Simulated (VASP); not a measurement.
Calculation: revTPSS meta-GGA, VASP's PBE PAW potentials (set 64) (plane waves; VASP 6.6.1).

Input for VASP

**KPOINTS**
```
Automatic
0
Gamma
  11 11 11
```

**INCAR**
```
LREAL  =  F   ! projection in real space or not
EDIFF  =  1E-7   ! SCF stop (eV)
METAGGA  =  RTPSS
LCHARG  =  F
ALGO  =  Normal
LMIXTAU  =  T
SYSTEM  =  LiF
PREC  =  Accurate
ISIF  =  2   ! forces and stress, cell fixed
ENCUT  =  520   ! plane-wave cut-off (eV)
NELM  =  100   ! most electronic steps
LASPH  =  T   ! aspherical one-centre terms
SIGMA  =  0.05   ! width (eV)
ISMEAR  =  0
LWAVE  =  F
```

### POSCAR
```
LiF
1
    0.0000000000     2.0131541439     2.0131541439
    2.0131541439     0.0000000000     2.0131541439
    2.0131541439     2.0131541439     0.0000000000
Li F
1 1
Direct
  0.0000000000   0.0000000000   0.0000000000
  0.5000000000   0.5000000000   0.5000000000
```

POTCAR, in this order: Li_sv F (PBE.64 set). Program: vasp_std.

**Question.** What does the run give for the energy per atom (σ→0), pressure, band gap (on the k-mesh)?

**Answer.** 
- energy per atom (σ→0) = -5.994 eV/atom
- band gap (on the k-mesh) = 9.19 eV
- pressure = -2.23 GPa

File OSZICAR:
```
...
DAV:  17    -0.119880393339E+02   -0.46692E-05   -0.12002E-04  1009   0.152E-01    0.888E-03
DAV:  18    -0.119880457500E+02   -0.64161E-05   -0.26524E-05  1139   0.730E-02    0.474E-03
DAV:  19    -0.119880425761E+02    0.31738E-05   -0.11218E-06  1046   0.178E-02    0.418E-03
DAV:  20    -0.119880435318E+02   -0.95563E-06   -0.53403E-07  1125   0.795E-03    0.217E-03
DAV:  21    -0.119880459797E+02   -0.24479E-05   -0.17255E-06  1018   0.242E-02    0.130E-03
DAV:  22    -0.119880463606E+02   -0.38093E-06   -0.18572E-07  1091   0.769E-03    0.698E-04
DAV:  23    -0.119880463157E+02    0.44946E-07   -0.85531E-09  1024   0.138E-03
   1 F= -.11988046E+02 E0= -.11988046E+02  d E =-.241232E-32
```

The compound is LiF in the rock salt structure. This cell is one point of a volume scan, at 1.03 of the reference volume.
